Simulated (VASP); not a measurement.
VASP runs on SiRh (space group P2_13) share one base input (PBEsol GGA, plane waves, VASP's PBE PAW potentials (set 64)) and change the settings named in each case.

POSCAR:
```
SiRh
9.372160
  0.5000000000   0.0000000000   0.0000000000
  0.0000000000   0.5000000000   0.0000000000
  0.0000000000   0.0000000000   0.5000000000
Si Rh
4 4
Direct
  0.1581000000   0.3419000000   0.6581000000
  0.3419000000   0.6581000000   0.1581000000
  0.6581000000   0.1581000000   0.3419000000
  0.8419000000   0.8419000000   0.8419000000
  0.8467100000   0.6532900000   0.3467100000
  0.6532900000   0.3467100000   0.8467100000
  0.3467100000   0.8467100000   0.6532900000
  0.1532900000   0.1532900000   0.1532900000
```

INCAR:
```
# general
SYSTEM   =  SiRh
PREC     =  Accurate
ENCUT    =  300
LREAL    =  F
LASPH    =  T

# electronic loop
EDIFF    =  1E-6
NELM     =  100
ALGO     =  Normal
LMAXMIX  =  4

# smearing
ISMEAR   =  -1
SIGMA    =  0.1

# functional
GGA      =  PS

# ions
ISIF     =  2

# output
LWAVE    =  F
LCHARG   =  F
```

**KPOINTS**
```
Automatic mesh
0
Gamma
6 6 6
0 0 0
```

POTCAR, in this order: Si Rh_pv (PBE.64 set). Program: vasp_std.

```
change                                                                                                                                                                                      E (eV/atom)  P (GPa)  −TS (eV)
------------------------------------------------------------------------------------------------------------------------------------------------------------------------------------------  -----------  -------  --------
base run                                                                                                                                                                                        -7.8265    -2.16   -0.0420
GGA removed, POTCAR Si Rh_pv (LDA.64 set)                                                                                                                                                       -8.1916    -6.08   -0.0425
GGA_COMPAT = .FALSE., LNONCOLLINEAR = .TRUE., LSORBIT = .TRUE., MAGMOM = 0.0 0.0 0.0 0.0 0.0 0.0 0.0 0.0 0.0 0.0 0.0 0.0 0.0 0.0 0.0 0.0 0.0 0.0 0.0 0.0 0.0 0.0 0.0 0.0, program vasp_ncl      -7.8995    -2.03   -0.0421
KPOINTS 7×7×7 Γ-centred mesh                                                                                                                                                                    -7.8266    -2.17   -0.0409
```
 Energies of different potentials or functionals have different zeros.

The structure comes from a computed database's SiRh entry (P2_13); how it stands against other phases isn't given here. The cell was not relaxed at this level.
